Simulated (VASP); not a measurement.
# AsRu (Fm-3m) in VASP: single point with r2SCAN

Aim: the single point of AsRu with r2SCAN.

Everything below comes from runs of VASP 6.6.1. Logs are shortened: lines on timing, memory, paths and dates and some standing lists are left out, and cuts for length are marked.

## (1) The cell of the first run

It takes space group Fm-3m (No. 225, cubic). Conventional cell: a = 5.378 Å, b = 5.378 Å, c = 5.378 Å, α = 90.00°, β = 90.00°, γ = 90.00°. Ru (site symmetry m-3m) has 6 As at 2.69 Å within 3.5 Å. As (site symmetry m-3m) has 6 Ru at 2.69 Å within 3.5 Å.

## (2) Single point, r2SCAN

POSCAR

```
AsRu
1.0
    0.0000000000      2.6891890000      2.6891890000
    2.6891890000      0.0000000000      2.6891890000
    2.6891890000      2.6891890000      0.0000000000
Ru As
1 1
Direct
    0.5000000000      0.5000000000      0.5000000000
    0.0000000000      0.0000000000      0.0000000000
```

INCAR.step1

```
SYSTEM = AsRu
PREC = Accurate ; ENCUT = 550
ISMEAR = 1 ; SIGMA = 0.0254
LREAL = .False. ; LASPH = .True.
NELM = 120 ; NBANDS = 16
GGA = PE ; ALGO = Normal
EDIFF = 1E-5 ; LWAVE = .True.
LCHARG = .False. ; GGA_COMPAT = .False.
```

INCAR.step2

```
SYSTEM = AsRu
PREC = Accurate ; ENCUT = 550
EDIFF = 1E-6 ; ISMEAR = 1
SIGMA = 0.0254 ; LREAL = .False.
LASPH = .True. ; NELM = 120
ALGO = Normal ; ISIF = 2
LWAVE = .False. ; LCHARG = .True.
METAGGA = R2SCAN ; LMIXTAU = .True.
LELF = .True. ; LVHAR = .True.
NBANDS = 16 ; ISTART = 1
GGA_COMPAT = .False.
```

KPOINTS

```
regular mesh
0
Gamma
  8 8 8
  0 0 0
```

Potentials or basis: VASP PAW PBE potentials, release 64 (Ru_pv, As).

Run with:

```sh
$ cat potpaw_PBE.64/Ru_pv/POTCAR potpaw_PBE.64/As/POTCAR > POTCAR
$ cp INCAR.step1 INCAR
$ mpirun -np 1 vasp_std > vasp.out
$ cp INCAR.step2 INCAR
$ mpirun -np 1 vasp_std > vasp.out
```

OUTCAR:

```text
SYSTEM = AsRu
   PREC = Accurate
   ENCUT = 550
   EDIFF = 1E-6
   ISMEAR = 1
   LREAL = .False.
   LASPH = .True.
   NELM = 120
   ISIF = 2
   METAGGA = R2SCAN
   ISTART = 1

 ion  position               nearest neighbor table
   1  0.500  0.500  0.500-   2 2.69   2 2.69   2 2.69   2 2.69   2 2.69   2 2.69
   2  0.000  0.000  0.000-   1 2.69   1 2.69   1 2.69   1 2.69   1 2.69   1 2.69

  LATTYP: Found a face centered cubic cell.
 ALAT       =     5.3783780000

  Lattice vectors:

 A1 = (   0.0000000000,   2.6891890000,   2.6891890000)
 A2 = (   2.6891890000,   0.0000000000,   2.6891890000)
 A3 = (   2.6891890000,   2.6891890000,   0.0000000000)

Analysis of symmetry for initial positions (statically):
=====================================================================
 Subroutine PRICEL returns:
 Original cell was already a primitive cell.

 Routine SETGRP: Setting up the symmetry group for a
 face centered cubic supercell.

 Subroutine GETGRP returns: Found 48 space group operations
 (whereof 48 operations were pure point group operations)
 out of a pool of 48 trial point group operations.

The static configuration has the point symmetry O_h .

Analysis of symmetry for dynamics (positions and initial velocities):
=====================================================================
 Subroutine PRICEL returns:
 Original cell was already a primitive cell.

 Routine SETGRP: Setting up the symmetry group for a
 face centered cubic supercell.

 Subroutine GETGRP returns: Found 48 space group operations
 (whereof 48 operations were pure point group operations)
 out of a pool of 48 trial point group operations.

The dynamic configuration has the point symmetry O_h .

 Subroutine INISYM returns: Found 48 space group operations
 (whereof 48 operations are pure point group operations),
 and found     1 'primitive' translations

----------------------------------------------------------------------------------------

                                     Primitive cell

  volume of cell :      38.8950

  direct lattice vectors                    reciprocal lattice vectors
     0.000000000  2.689189000  2.689189000    -0.185929661  0.185929661  0.185929661
     2.689189000  0.000000000  2.689189000     0.185929661 -0.185929661  0.185929661
     2.689189000  2.689189000  0.000000000     0.185929661  0.185929661 -0.185929661

  length of vectors
     3.803087556  3.803087556  3.803087556     0.322039620  0.322039620  0.322039620

  position of ions in fractional coordinates (direct lattice)
     0.500000000  0.500000000  0.500000000
     0.000000000  0.000000000  0.000000000

  ion indices of the primitive-cell ions
   primitive index   ion index
                 1           1
                 2           2

----------------------------------------------------------------------------------------

 KPOINTS: regular mesh

Automatic generation of k-mesh.
 Grid dimensions read from file:
 generate k-points for:    8    8    8

 Generating k-lattice:

  Cartesian coordinates                     Fractional coordinates (reciprocal lattice)
    -0.023241208  0.023241208  0.023241208     0.125000000  0.000000000  0.000000000
     0.023241208 -0.023241208  0.023241208     0.000000000  0.125000000  0.000000000
     0.023241208  0.023241208 -0.023241208     0.000000000  0.000000000  0.125000000

  Length of vectors
     0.040254953  0.040254953  0.040254953

  Shift w.r.t. Gamma in fractional coordinates (k-lattice)
     0.000000000  0.000000000  0.000000000

 Subroutine IBZKPT returns following result:
 ===========================================

 Found     29 irreducible k-points:

 Following reciprocal coordinates:
            Coordinates               Weight
  0.000000  0.000000  0.000000      1.000000
  0.125000  0.000000  0.000000      8.000000
  0.250000  0.000000  0.000000      8.000000
  0.375000  0.000000  0.000000      8.000000
  0.500000  0.000000  0.000000      4.000000
  0.125000  0.125000  0.000000      6.000000
[... 16 lines left out ...]
  0.500000  0.250000  0.125000     48.000000
 -0.375000  0.250000  0.125000     24.000000
 [... further k-points ...]
   k-points           NKPTS =     29   k-points in BZ     NKDIM =     29   number of bands    NBANDS=     16
   number of dos      NEDOS =    301   number of ions     NIONS =      2
   total plane-waves  NPLWV =  27000
   dimension x,y,z NGX =    30 NGY =   30 NGZ =   30
   dimension x,y,z NGXF=    60 NGYF=   60 NGZF=   60
   ions per type =               1   1
   NGX,Y,Z   is equivalent  to a cutoff of  13.11, 13.11, 13.11 a.u.
   NGXF,Y,Z  is equivalent  to a cutoff of  26.23, 26.23, 26.23 a.u.
 SYSTEM =  AsRu
   PREC   = accura    normal or accurate (medium, high low for compatibility)
   ISTART =      1    job   : 0-new  1-cont  2-samecut
   ICHARG =      0    charge: 1-file 2-atom 10-const
   ISPIN  =      1    spin polarized calculation?
   LNONCOLLINEAR =      F non collinear calculations
   LSORBIT =      F    spin-orbit coupling
   LASPH  =      T    aspherical Exc in radial PAW
   ENCUT  =  550.0 eV  40.42 Ry    6.36 a.u.   7.27  7.27  7.27*2*pi/ulx,y,z
   NELM   =    120;   NELMIN=  2; NELMDL=  0     # of ELM steps
   EDIFF  = 0.1E-05   stopping-criterion for ELM
   LREAL  =      F    real-space projection
   EDIFFG = 0.1E-04   stopping-criterion for IOM
   NSW    =      0    number of steps for IOM
   IBRION =     -1    ionic relax: 0-MD 1-quasi-New 2-CG
   NFREE  =      0    steps in history (QN), initial steepest desc. (CG)
   ISIF   =      2    stress and relaxation
   ISYM   =      2    0-nonsym 1-usesym 2-fastsym
   POTIM  = 0.5000    time-step for ionic-motion
   TEBEG  =    0.0;   TEEND  =   0.0 temperature during run
   PSTRESS=    0.0 pullay stress
   NELECT =      19.0000    total number of electrons
   NUPDOWN=      -1.0000    fix difference up-down
   EMIN   =  10.00;   EMAX   =-10.00  energy-range for DOS
   EFERMI =   0.00;   METHOD = LEGACY
   ISMEAR =     1;   SIGMA  =   0.03  broadening in eV -4-tet -1-fermi 0-gaus
   EFERMI_NEDOS =   21; number of points for ismear=-14 and -15
   IALGO  =     38    algorithm
   IMIX   =      4    mixing-type and parameters
     AMIX     =   0.40;   BMIX     =  1.00
     AMIX_MAG =   1.60;   BMIX_MAG =  1.00
  volume/ion in A,a.u.               =      19.45       131.24
  Fermi-wavevector in a.u.,A,eV,Ry     =   1.289322  2.436465 22.617659  1.662351
  Thomas-Fermi vector in A             =   2.421222
   LORBIT       =      0    0 simple, 1 ext, 2 COOP (PROOUT), +10 PAW based schemes
   METAGGA = R2SCAN    functional components
   LHFCALC =     F    Hartree Fock is set to
   AEXX    =    0.0000 exact exchange contribution
   IVDW    =     0    specifies the selected vdW correction
   LEPSILON=     F    determine dielectric tensor
   LRPA    =     F    only Hartree local field effects (RPA)
 non-spin polarized calculation
 Methfessel and Paxton  Order N= 1 SIGMA  =   0.03
  energy-cutoff  :      550.00
  volume of cell :       38.90
 maximum number of plane-waves:      1158
 NGX is ok and might be reduce to    30
   NGX = 15   NGY = 15   NGZ = 15

 number of electron      19.0000004 magnetization

 Free energy of the ion-electron system (eV)
  ---------------------------------------------------
  ext. energy  EPLUGINS =         0.00000000
  ---------------------------------------------------
  free energy    TOTEN  =       -38.97511892 eV

  energy without entropy =      -38.97544383  energy(sigma->0) =      -38.97522723

 E-fermi :   6.5385     XC(G=0): -11.7929

 val. band max:        6.5304589446   @ k =  -0.3750   0.2500   0.0000
 cond. band min:       6.5422827116   @ k =  -0.3750   0.3750   0.0000
 fundamental gap:      0.0118237669
 Fermi energy:         6.5385497252

 k-point     1 :       0.0000    0.0000    0.0000
  band No.  band energies     occupation
      1     -36.8857      2.00000
      2     -36.8857      2.00000
      3     -36.8857      2.00000
      4      -6.3678      2.00000
      5       4.8267      2.00000
      6       4.8267      2.00000
[... 8 lines left out ...]
     15      17.0425      0.00000
     16      18.5852      0.00000

 k-point     2 :       0.1250    0.0000    0.0000
  band No.  band energies     occupation
      1     -36.8898      2.00000
      2     -36.8861      2.00000
      3     -36.8861      2.00000
      4      -6.1692      2.00000
      5       4.3135      2.00000
      6       4.4109      2.00000
[... 8 lines left out ...]
     15      16.7983      0.00000
     16      18.1007      0.00000

 k-point     3 :       0.2500    0.0000    0.0000
  band No.  band energies     occupation
      1     -36.8994      2.00000
      2     -36.8870      2.00000
      3     -36.8870      2.00000
      4      -5.6201      2.00000
      5       2.8153      2.00000
      6       3.5572      2.00000
[... 8 lines left out ...]
     15      16.4616      0.00000
     16      16.4939      0.00000

 k-point     4 :       0.3750    0.0000    0.0000
  band No.  band energies     occupation
      1     -36.9091      2.00000
      2     -36.8880      2.00000
      3     -36.8880      2.00000
      4      -4.9104      2.00000
      5       1.2784      2.00000
      6       2.9796      2.00000
[... 8 lines left out ...]
     15      14.8145      0.00000
     16      16.7981      0.00000
[... 324 lines left out ...]
 k-point    22 :       0.3750    0.2500    0.1250
  band No.  band energies     occupation
      1     -36.9012      2.00000
      2     -36.8926      2.00000
      3     -36.8886      2.00000
      4      -5.2731      2.00000
      5       2.1232      2.00000
      6       3.5154      2.00000
[... 8 lines left out ...]
     15      15.4819      0.00000
     16      16.7983      0.00000

 k-point    23 :       0.5000    0.2500    0.1250
  band No.  band energies     occupation
      1     -36.9067      2.00000
      2     -36.8951      2.00000
      3     -36.8900      2.00000
      4      -4.7665      2.00000
      5       1.5485      2.00000
      6       2.9495      2.00000
[... 8 lines left out ...]
     15      16.0174      0.00000
     16      16.7983      0.00000

 k-point    24 :      -0.3750    0.2500    0.1250
  band No.  band energies     occupation
      1     -36.9091      2.00000
      2     -36.8957      2.00000
      3     -36.8909      2.00000
      4      -4.5220      2.00000
      5       1.2819      2.00000
      6       2.7446      2.00000
[... 8 lines left out ...]
     15      16.6669      0.00000
     16      16.7982      0.00000

 [... further k-points ...]

------------------------ aborting loop because EDIFF is reached ----------------------------------------

  FORCE on cell =-STRESS in cart. coord.  units (eV):
  Direction    XX          YY          ZZ          XY          YZ          ZX
  --------------------------------------------------------------------------------------
  -------------------------------------------------------------------------------------
  Total       -5.1696756     -5.1696756     -5.1696756      0.0000000     -0.0000000     -0.0000000
  in kB     -212.9511068   -212.9511068   -212.9511068      0.0000000     -0.0000000     -0.0000000
  external PRESSURE =    -212.9511068 kB  Pullay stress =       0.0000000 kB

 VOLUME and BASIS-vectors are now :
 -----------------------------------------------------------------------------
  energy-cutoff  :      550.00
  volume of cell :       38.90
      direct lattice vectors                 reciprocal lattice vectors
     0.000000000  2.689189000  2.689189000    -0.185929661  0.185929661  0.185929661
     2.689189000  0.000000000  2.689189000     0.185929661 -0.185929661  0.185929661
     2.689189000  2.689189000  0.000000000     0.185929661  0.185929661 -0.185929661

 POSITION                                       TOTAL-FORCE (eV/Angst)
 -----------------------------------------------------------------------------------
      2.68919      2.68919      2.68919         0.000000      0.000000      0.000000
      0.00000      0.00000      0.00000        -0.000000     -0.000000     -0.000000
 -----------------------------------------------------------------------------------
    total drift:                                0.000000     -0.000000      0.000000

  FREE ENERGIE OF THE ION-ELECTRON SYSTEM (eV)
  ---------------------------------------------------
  free  energy   TOTEN  =       -38.9751189231 eV

  energy  without entropy=      -38.9754438315  energy(sigma->0) =      -38.97522723
```

Run time: 1.9 min. Hardware: 1 thread of Intel Xeon 8481C, shared host; peak memory 0.18 GiB.

What came out:

- Free energy: -38.9751 eV
- Pressure: -21.3 GPa
- Band gap on the k mesh: zero (an odd number of electrons rules out a gap without spin polarisation)

Levels at points of the mesh, in eV from the Fermi level:
```csv
k point,band 7,band 8,band 9,band 10,band 11,band 12
"(0.00, 0.00, 0.00)",-1.71,-1.46,-1.46,0.54,0.54,0.54
"(0.50, 0.00, 0.00)",-3.76,-0.66,-0.66,0.04,4.77,4.77
"(0.50, 0.50, 0.00)",-1.47,-1.47,-0.96,-0.35,-0.35,0.80
```

Caveat: the cell stands under tension; the PAW data sets were made with another functional, which shifts forces and pressure a little; an odd number of electrons without spin polarisation forces a metal; a magnetic or distorted state may lie lower.
